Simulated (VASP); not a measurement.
Output of a VASP run:

File OUTCAR:
```
 ion  position               nearest neighbor table
   1  0.333  0.667  0.335-   2 4.91   4 4.91   2 4.91   2 4.91   3 5.67   3 5.67   3 5.67
   2  0.000  0.000  0.401-   5 4.91   3 4.91   3 4.91   3 4.91   1 4.91   1 4.91   1 4.91   4 5.67
                             4 5.67   4 5.67
   3  0.667  0.333  0.467-   2 4.91   2 4.91   2 4.91   4 4.91   4 4.91   6 4.91   4 4.91   5 5.67
                             1 5.67   1 5.67   5 5.67   5 5.67   1 5.67
   4  0.333  0.667  0.533-   5 4.91   5 4.91   5 4.91   3 4.91   3 4.91   1 4.91   3 4.91   2 5.67
                             6 5.67   6 5.67   2 5.67   2 5.67   6 5.67
   5  0.000  0.000  0.599-   2 4.91   4 4.91   4 4.91   4 4.91   6 4.91   6 4.91   6 4.91   3 5.67
                             3 5.67   3 5.67
   6  0.667  0.333  0.665-   5 4.91   3 4.91   5 4.91   5 4.91   4 5.67   4 5.67   4 5.67
  LATTYP: Found a hexagonal cell.
 ALAT       =     8.0219660809
 C/A-ratio  =     3.1020193592
 Subroutine PRICEL returns:
 Original cell was already a primitive cell.
 Subroutine GETGRP returns: Found 12 space group operations
The static configuration has the point symmetry D_3d.
The dynamic configuration has the point symmetry D_3d.
 Subroutine INISYM returns: Found 12 space group operations
 Subroutine IBZKPT returns following result:
 Found      4 irreducible k-points:

 Following reciprocal coordinates:
            Coordinates               Weight
  0.000000  0.000000  0.000000      1.000000
  0.250000 -0.000000  0.000000      6.000000
  0.500000 -0.000000  0.000000      3.000000
  0.250000  0.250000  0.000000      6.000000
   k-points           NKPTS =      4   k-points in BZ     NKDIM =      4   number of bands    NBANDS=     32
   number of dos      NEDOS =    301   number of ions     NIONS =      6
   total plane-waves  NPLWV = 201600
   dimension x,y,z NGX =    40 NGY =   40 NGZ =  126
   dimension x,y,z NGXF=    80 NGYF=   80 NGZF=  252
   ions per type =               6
   PREC   = normal    normal or accurate (medium, high low for compatibility)
   ISTART =      0    job   : 0-new  1-cont  2-samecut
   ICHARG =      2    charge: 1-file 2-atom 10-const
   ISPIN  =      1    spin polarized calculation?
   LNONCOLLINEAR =      F non collinear calculations
   LSORBIT =      F    spin-orbit coupling
   INIWAV =      1    electr: 0-lowe 1-rand  2-diag
   ENCUT  =  400.0 eV  29.40 Ry    5.42 a.u.  13.08 13.08 40.58*2*pi/ulx,y,z
   NELM   =    100;   NELMIN=  4; NELMDL= -5     # of ELM steps
   EDIFF  = 0.1E-04   stopping-criterion for ELM
   LREAL  =      F    real-space projection
   NLSPLINE    = F    spline interpolate recip. space projectors
   LMAXMIX     =    4 max onsite mixed and CHGCAR
   VOSKOWN=      0    Vosko Wilk Nusair interpolation
   EDIFFG = -.3E-01   stopping-criterion for IOM
   NSW    =     50    number of steps for IOM
   NBLOCK =      1;   KBLOCK =     50    inner block; outer block
   IBRION =      2    ionic relax: 0-MD 1-quasi-New 2-CG
   NFREE  =      1    steps in history (QN), initial steepest desc. (CG)
   ISIF   =      2    stress and relaxation
   ISYM   =      2    0-nonsym 1-usesym 2-fastsym
   TEIN   =    0.0    initial temperature
   TEBEG  =    0.0;   TEEND  =   0.0 temperature during run
   SMASS  =  -3.00    Nose mass-parameter (am)
   PSTRESS=    0.0 pullay stress
   NELECT =      54.0000    total number of electrons
   EFERMI =   0.00;   METHOD = LEGACY
   ISMEAR =     1;   SIGMA  =   0.10  broadening in eV -4-tet -1-fermi 0-gaus
   IALGO  =     38    algorithm
   LDIAG  =      T    sub-space diagonalisation (order eigenvalues)
   IMIX   =      4    mixing-type and parameters
     AMIX     =   0.40;   BMIX     =  1.00
     AMIX_MAG =   1.60;   BMIX_MAG =  1.00
     AMIN     =   0.10
   GGA     = PE    functional components
   VOSKOWN =     0    Vosko Wilk Nusair interpolation
   LHFCALC =     F    Hartree Fock is set to
   LHFONE  =     F    Hartree Fock one center treatment
   AEXX    =    0.0000 exact exchange contribution
   IVDW    =     0    specifies the selected vdW correction
   LEPSILON=     F    determine dielectric tensor
   LRPA    =     F    only Hartree local field effects (RPA)
  energy-cutoff  :      400.00
  volume of cell :     1386.81
      direct lattice vectors                 reciprocal lattice vectors
...
```

### OSZICAR
```
...
DAV:   6    -0.488713655960E+01   -0.16433E-05   -0.10794E-05   200   0.135E-02
   4 F= -.48871366E+01 E0= -.48851151E+01  d E =-.894719E-02
       N       E                     dE             d eps       ncg     rms          rms(c)
DAV:   1    -0.486885455657E+01    0.18280E-01   -0.13009E+01   256   0.151E+01    0.465E-01
DAV:   2    -0.489573864202E+01   -0.26884E-01   -0.29259E-01   288   0.269E+00    0.199E-01
DAV:   3    -0.489716922656E+01   -0.14306E-02   -0.21009E-02   408   0.452E-01    0.136E-01
DAV:   4    -0.489709612847E+01    0.73098E-04   -0.18076E-04   288   0.783E-02    0.997E-02
DAV:   5    -0.489700245194E+01    0.93677E-04   -0.28762E-04   288   0.970E-02    0.409E-02
DAV:   6    -0.489701247702E+01   -0.10025E-04   -0.46756E-05   296   0.267E-02    0.287E-02
DAV:   7    -0.489701873525E+01   -0.62582E-05   -0.11621E-05   184   0.196E-02
   5 F= -.48970187E+01 E0= -.48951350E+01  d E =-.188294E-01
       N       E                     dE             d eps       ncg     rms          rms(c)
DAV:   1    -0.480211397139E+01    0.94899E-01   -0.52237E+01   256   0.302E+01    0.936E-01
DAV:   2    -0.490885016032E+01   -0.10674E+00   -0.11594E+00   280   0.542E+00    0.389E-01
DAV:   3    -0.491436752179E+01   -0.55174E-02   -0.78573E-02   408   0.907E-01    0.272E-01
DAV:   4    -0.491397215904E+01    0.39536E-03   -0.77055E-04   304   0.160E-01    0.202E-01
DAV:   5    -0.491357097730E+01    0.40118E-03   -0.11719E-03   280   0.191E-01    0.855E-02
DAV:   6    -0.491360267623E+01   -0.31699E-04   -0.20154E-04   352   0.553E-02    0.545E-02
DAV:   7    -0.491362862298E+01   -0.25947E-04   -0.33145E-05   192   0.324E-02    0.207E-02
DAV:   8    -0.491364914447E+01   -0.20521E-04   -0.29785E-05   248   0.242E-02    0.763E-03
DAV:   9    -0.491367191259E+01   -0.22768E-04   -0.16492E-05   208   0.153E-02    0.358E-03
DAV:  10    -0.491368672235E+01   -0.14810E-04   -0.49745E-06   200   0.712E-03    0.392E-03
DAV:  11    -0.491369575600E+01   -0.90337E-05   -0.20046E-06   200   0.451E-03
   6 F= -.49136958E+01 E0= -.49119092E+01  d E =-.355064E-01
       N       E                     dE             d eps       ncg     rms          rms(c)
DAV:   1    -0.448461845983E+01    0.42907E+00   -0.21157E+02   256   0.603E+01    0.192E+00
DAV:   2    -0.491840039172E+01   -0.43378E+00   -0.46833E+00   280   0.111E+01    0.783E-01
DAV:   3    -0.493697062264E+01   -0.18570E-01   -0.26082E-01   408   0.179E+00    0.568E-01
DAV:   4    -0.493508517211E+01    0.18855E-02   -0.34206E-03   304   0.325E-01    0.435E-01
DAV:   5    -0.493318621720E+01    0.18990E-02   -0.47198E-03   288   0.368E-01    0.200E-01
DAV:   6    -0.493314407788E+01    0.42139E-04   -0.11501E-03   304   0.157E-01    0.886E-02
DAV:   7    -0.493321201562E+01   -0.67938E-04   -0.32594E-04   376   0.558E-02    0.465E-02
DAV:   8    -0.493328462832E+01   -0.72613E-04   -0.59940E-05   216   0.364E-02    0.196E-02
DAV:   9    -0.493330782791E+01   -0.23200E-04   -0.86080E-06   216   0.138E-02    0.111E-02
DAV:  10    -0.493338482898E+01   -0.77001E-04   -0.53258E-05   216   0.244E-02    0.902E-03
DAV:  11    -0.493341074770E+01   -0.25919E-04   -0.65921E-06   200   0.806E-03    0.493E-03
DAV:  12    -0.493342683391E+01   -0.16086E-04   -0.31969E-06   192   0.703E-03    0.239E-03
DAV:  13    -0.493344837206E+01   -0.21538E-04   -0.72484E-06   168   0.400E-03    0.122E-03
DAV:  14    -0.493345252387E+01   -0.41518E-05   -0.80484E-07   200   0.169E-03
   7 F= -.49334525E+01 E0= -.49318771E+01  d E =-.552632E-01
```

OUTCAR:
```
------------------------ aborting loop because EDIFF is reached ----------------------------------------
  FORCE on cell =-STRESS in cart. coord.  units (eV):
  Direction    XX          YY          ZZ          XY          YZ          ZX
  --------------------------------------------------------------------------------------
  Total        0.0769662      0.0769662     -0.0860230      0.0000000      0.0000000      0.0000000
  in kB        0.0889187      0.0889187     -0.0993819      0.0000000      0.0000000      0.0000000
  external PRESSURE =       0.0261518 kB  Pullay stress =       0.0000000 kB
  volume of cell :     1386.81
      direct lattice vectors                 reciprocal lattice vectors
     8.021966081  0.000000000  0.000000000     0.124657720  0.071971157  0.000000000
    -4.010982538  6.947226569  0.000000000     0.000000000  0.143942333  0.000000000
     0.000000000  0.000000000 24.884294082     0.000000000  0.000000000  0.040185990
 POSITION                                       TOTAL-FORCE (eV/Angst)
 -----------------------------------------------------------------------------------
     -0.00000      4.63149      8.72490        -0.000000     -0.000000      0.017127
     -0.00000      0.00000     10.10966        -0.000000     -0.000000     -0.004546
      4.01099      2.31574     11.42256         0.000000     -0.000000     -0.021266
     -0.00000      4.63149     13.46174        -0.000000      0.000000      0.021266
      0.00000      0.00000     14.77463        -0.000000      0.000000      0.004546
      4.01099      2.31574     16.15939         0.000000      0.000000     -0.017127
 -----------------------------------------------------------------------------------
    total drift:                                0.000000     -0.000000      0.000000
  FREE ENERGIE OF THE ION-ELECTRON SYSTEM (eV)
  ---------------------------------------------------
  free  energy   TOTEN  =        -4.9334525239 eV

  energy  without entropy=       -4.9287261141  energy(sigma->0) =       -4.93187705

 reached required accuracy - stopping structural energy minimisation
```
(Selected blocks of OUTCAR.)

File POSCAR:
```
Rb(111) slab
1
    8.0219660809    -0.0000000000     0.0000000000
   -4.0109825384     6.9472265689     0.0000000000
   -0.0000000000     0.0000000000    24.8842940817
Rb
6
Direct
  0.3333330000   0.6666670000   0.3354910000
  0.0000000000   0.0000000000   0.4012950000
  0.6666670000   0.3333330000   0.4670980000
  0.3333330000   0.6666670000   0.5329020000
  0.0000000000   0.0000000000   0.5987050000
  0.6666670000   0.3333330000   0.6645090000
```

Question: Write an INCAR and KPOINTS that could have produced this output.

Answer: This is not unique; one that fits is the input of the run itself, PBE GGA, plane waves, VASP's PBE PAW potentials (set 64).

**KPOINTS**
```
Automatic
0
gamma
 4 4 1
0 0 0
```

INCAR:
```
! general
SYSTEM   =  Rb(111) slab
PREC     =  Normal
ENCUT    =  400
LREAL    =  F
LASPH    =  T

! electronic loop
EDIFF    =  1E-5
NELM     =  100
NELMIN   =  4
ALGO     =  Normal
LMAXMIX  =  4

! smearing
ISMEAR   =  1
SIGMA    =  0.1

! functional
GGA      =  PE

! ions
IBRION   =  2
NSW      =  50
ISIF     =  2
EDIFFG   =  -0.03

! output
LWAVE    =  T
LCHARG   =  F

! other
LDIPOL   =  T
IDIPOL   =  3
DIPOL    =  0.5 0.5 0.5
```

POTCAR, in this order: Rb_sv (PBE.64 set). Program: vasp_std.

The cell is a thin slab with vacuum, built from Rb (bcc): (111) face.
